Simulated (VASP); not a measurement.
Computed with r2SCAN meta-GGA, VASP's PBE PAW potentials (set 64) (plane waves; VASP).

VASP input:

**POSCAR**
```
BaSi2
1
    4.0637306913     0.0000000000    -0.0000000000
   -2.0318653456     3.5192938419     0.0000000000
    0.0000000000     0.0000000000     5.4109288223
Ba Si
1 2
Direct
  0.0000000000   0.0000000000   0.0000000000
  0.6666670000   0.3333330000   0.5645444693
  0.3333330000   0.6666670000   0.4354555307
```

KPOINTS_OPT:
```
k-points along high-symmetry lines
6
Line-mode
Reciprocal
  0.000000   0.000000   0.000000 ! GAMMA
  0.500000   0.000000   0.000000 ! M

  0.500000   0.000000   0.000000 ! M
  0.333333   0.333333   0.000000 ! K

  0.333333   0.333333   0.000000 ! K
  0.000000   0.000000   0.000000 ! GAMMA

  0.000000   0.000000   0.000000 ! GAMMA
  0.000000   0.000000   0.500000 ! A

  0.000000   0.000000   0.500000 ! A
  0.500000   0.000000   0.500000 ! L

  0.500000   0.000000   0.500000 ! L
  0.333333   0.333333   0.500000 ! H

  0.333333   0.333333   0.500000 ! H
  0.000000   0.000000   0.500000 ! A

  0.500000   0.000000   0.500000 ! L
  0.500000   0.000000   0.000000 ! M

  0.333333   0.333333   0.500000 ! H
  0.333333   0.333333   0.000000 ! K
```

**KPOINTS**
```
Automatic mesh
0
Gamma
10 10 7
0 0 0
```

### INCAR
```
! general
SYSTEM  = BaSi2
PREC    = Accurate
ENCUT   = 400
LREAL   = .FALSE.
LASPH   = .TRUE.

! electronic loop
EDIFF   = 1E-7
NELM    = 100
ALGO    = Normal
LMAXMIX = 4
LMIXTAU = .TRUE.

! smearing
ISMEAR  = -5

! functional
METAGGA = R2SCAN

! ions
ISIF    = 2

! output
LWAVE   = .FALSE.
LCHARG  = .FALSE.
LORBIT  = 11
NEDOS   = 601
```

POTCAR, in this order: Ba_sv Si (PBE.64 set). Program: vasp_std.

The resulting files:

### OSZICAR
```
       N       E                     dE             d eps       ncg     rms          rms(c)
DAV:   1     0.344623785535E+02    0.34462E+02   -0.67831E+03  2080   0.996E+02
DAV:   2    -0.446113878426E+02   -0.79074E+02   -0.76452E+02  2803   0.172E+02
DAV:   3    -0.488400700115E+02   -0.42287E+01   -0.42087E+01  2909   0.414E+01
DAV:   4    -0.489229130819E+02   -0.82843E-01   -0.82887E-01  2680   0.625E+00
DAV:   5    -0.489255087104E+02   -0.25956E-02   -0.25976E-02  3092   0.837E-01    0.686E+00
DAV:   6    -0.459169061841E+02    0.30086E+01   -0.10405E+00  2724   0.658E+00    0.420E+00
DAV:   7    -0.442247556722E+02    0.16922E+01   -0.11093E+00  2425   0.939E+00    0.120E+00
DAV:   8    -0.446936067358E+02   -0.46885E+00   -0.88904E-01  2385   0.790E+00    0.759E-01
DAV:   9    -0.450986235540E+02   -0.40502E+00   -0.50182E-01  2125   0.629E+00    0.399E-01
DAV:  10    -0.451348973818E+02   -0.36274E-01   -0.15538E-02  2500   0.110E+00    0.319E-01
DAV:  11    -0.451385430842E+02   -0.36457E-02   -0.34559E-02  2125   0.198E+00    0.114E-01
DAV:  12    -0.451533287492E+02   -0.14786E-01   -0.51249E-03  2465   0.653E-01    0.445E-02
DAV:  13    -0.451537984540E+02   -0.46970E-03   -0.12237E-04  2550   0.920E-02    0.405E-02
DAV:  14    -0.451550214268E+02   -0.12230E-02   -0.11069E-04  2245   0.113E-01    0.276E-02
DAV:  15    -0.451560970043E+02   -0.10756E-02   -0.64900E-04  2135   0.262E-01    0.224E-02
DAV:  16    -0.451560468972E+02    0.50107E-04   -0.61868E-05  2319   0.718E-02    0.106E-02
DAV:  17    -0.451560801492E+02   -0.33252E-04   -0.32522E-05  2190   0.535E-02    0.694E-03
DAV:  18    -0.451560848332E+02   -0.46840E-05   -0.61725E-06  2600   0.236E-02    0.565E-03
DAV:  19    -0.451560911694E+02   -0.63363E-05   -0.78402E-06  2330   0.255E-02    0.152E-03
DAV:  20    -0.451560887505E+02    0.24189E-05   -0.16278E-06  2545   0.108E-02    0.190E-03
DAV:  21    -0.451560917505E+02   -0.30000E-05   -0.55141E-07  2310   0.662E-03    0.783E-04
DAV:  22    -0.451560918846E+02   -0.13405E-06   -0.40097E-08  1160   0.153E-03    0.227E-04
DAV:  23    -0.451560920921E+02   -0.20753E-06   -0.13124E-08  1120   0.108E-03    0.365E-04
DAV:  24    -0.451560920665E+02    0.25575E-07   -0.57071E-09  1120   0.582E-04
   1 F= -.45156092E+02 E0= -.45156092E+02  d E =0.000000E+00
       N       E                     dE             ncg
```

**OUTCAR**
```
------------------------ aborting loop because EDIFF is reached ----------------------------------------
  FORCE on cell =-STRESS in cart. coord.  units (eV):
  Direction    XX          YY          ZZ          XY          YZ          ZX
  --------------------------------------------------------------------------------------
  Total       -0.0139670     -0.0139670      0.0389041     -0.0000000      0.0000000      0.0000000
  in kB       -0.2891754     -0.2891754      0.8054788     -0.0000000      0.0000000      0.0000000
  external PRESSURE =       0.0757093 kB  Pullay stress =       0.0000000 kB
  volume of cell :       77.38
      direct lattice vectors                 reciprocal lattice vectors
     4.063730691  0.000000000  0.000000000     0.246079299  0.142073956  0.000000000
    -2.031865346  3.519293842  0.000000000     0.000000000  0.284147913  0.000000000
     0.000000000  0.000000000  5.410928822     0.000000000  0.000000000  0.184811154
 POSITION                                       TOTAL-FORCE (eV/Angst)
 -----------------------------------------------------------------------------------
      0.00000      0.00000      0.00000        -0.000000      0.000000      0.000000
      2.03187      1.17310      3.05471        -0.000000      0.000000      0.038502
     -0.00000      2.34620      2.35622         0.000000      0.000000     -0.038502
 -----------------------------------------------------------------------------------
    total drift:                                0.000000      0.000000      0.000000
  FREE ENERGIE OF THE ION-ELECTRON SYSTEM (eV)
  ---------------------------------------------------
  free  energy   TOTEN  =       -45.1560920665 eV

  energy  without entropy=      -45.1560920665  energy(sigma->0) =      -45.15609207

 total charge

# of ion       s       p       d       tot
------------------------------------------
    1        2.029   5.593   0.396   8.018
    2        0.763   0.890   0.000   1.653
    3        0.763   0.890   0.000   1.653
--------------------------------------------------
tot          3.555   7.372   0.396  11.323
```
(Selected blocks of OUTCAR.)

For a metal the tetrahedron method with Blöchl corrections gives inexact stress and forces.

The structure comes from a computed database's BaSi2 entry (P-3m1); how it stands against other phases isn't given here. It was relaxed first.
